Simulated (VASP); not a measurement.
## Mg2TeS: relaxation of cell and atoms with PBE

Crystal: Mg2TeS.

```
Mg Te S
1.0
    -2.80000    2.80000    5.60000
     2.80000   -2.80000    5.60000
     2.80000    2.80000   -5.60000
Mg Te S
4 2 2
Direct
  0.01500 0.51500 0.50000
  0.48500 0.98500 0.50000
  0.26500 0.26500 0.00000
  0.73500 0.73500 0.00000
  0.75000 0.25000 0.50000
  0.00000 0.00000 0.00000
  0.25000 0.75000 0.50000
  0.50000 0.50000 0.00000
```

The cell was built by a generator and needn't be a form met in nature.

```yaml
Program: VASP 6.6.1
Task: relaxation of cell and atoms
Functional: PBE
Potentials_or_basis: VASP PAW PBE potentials, release 64 (Mg, Te, S)
Cutoff: 520 eV
k_mesh: 4 × 4 × 4
Occupations: gaussian, width 0.15 eV
Spin: no spin polarisation
Further_INCAR_settings: PREC = Normal; ALGO = Fast; EDIFF = 0.0001; IBRION = 2; EDIFFG = -0.08; NSW = 24; ISIF = 3
```

The relaxed volume is 22.33 Å³/atom and the relaxed cell is a = 6.845 Å, b = 6.845 Å, c = 6.845 Å, α = 131.01°, β = 131.01°, γ = 71.79°. The space group after relaxing (to 0.05 Å) is I4_1/amd (No. 141) and the energy gained by relaxing is 9.5 meV/atom. The ionic steps are 8, the pressure after relaxing is 0.1 GPa and the largest force after relaxing is 0.039 eV/Å. The band gap on the k mesh is 1.36 eV, direct.

Forces on the atoms (eV/Å):
```
Mg   0.000  0.000  0.039
Mg   0.000  0.000 -0.039
Mg   0.000  0.000  0.039
Mg   0.000  0.000 -0.039
Te   0.000  0.000  0.000
Te   0.000  0.000  0.000
S    0.000  0.000  0.000
S    0.000  0.000  0.000
```

Stress tensor (GPa, compression positive):
```
-0.13  0.00  0.00
 0.00 -0.13  0.00
 0.00  0.00  0.51
```

Step by step:
```
step  energy change (eV)  largest force (eV/Å)  pressure (GPa)  volume (Å³)
   1              0.0000                0.3441            1.04       175.62
   2             -0.0374                0.2835           -0.36       179.24
   3             -0.0413                0.2331           -1.20       182.10
   4             -0.0421                0.2491           -0.81       181.13
   5             -0.0648                0.1516           -0.37       179.70
   6             -0.0691                0.0547            0.14       178.52
   7             -0.0694                0.0722            0.07       178.72
   8             -0.0759                0.0392            0.08       178.64
```

Final structure:
```
Mg Te S
1.0
    -2.83793    2.83793    5.54528
     2.83793   -2.83793    5.54528
     2.83793    2.83793   -5.54528
Mg Te S
4 2 2
Direct
  0.02146 0.52146 0.50000
  0.47854 0.97854 0.50000
  0.27146 0.27146 0.00000
  0.72854 0.72854 0.00000
  0.75000 0.25000 0.50000
  0.00000 0.00000 0.00000
  0.25000 0.75000 0.50000
  0.50000 0.50000 0.00000
```

Levels at points of the mesh, in eV from the valence-band top:
```csv
k point,band 12,band 13,band 14,band 15,band 16,band 17,band 18,band 19,band 20,band 21
"(0.00, 0.00, 0.00)",-1.75,-1.75,-0.14,0.00,0.00,1.36,2.62,3.73,3.94,4.44
"(0.50, 0.00, 0.00)",-1.55,-1.31,-1.19,-0.99,-0.18,3.51,3.94,4.42,4.60,5.52
"(0.50, 0.50, 0.00)",-0.84,-0.60,-0.60,-0.18,-0.18,3.51,3.51,4.46,4.46,5.43
"(0.50, 0.50, 0.50)",-1.59,-1.03,-1.03,-0.87,-0.87,1.44,1.44,3.76,3.77,3.79
```

Run time: 2.6 min on 1 thread of AMD EPYC 7R13 Processor (Zen 3), on a shared host, peak memory 0.24 GiB.

Caveat: spin-orbit coupling is left out, which moves the levels of the heavy elements. As with any semilocal functional, this PBE gap is likely too small.
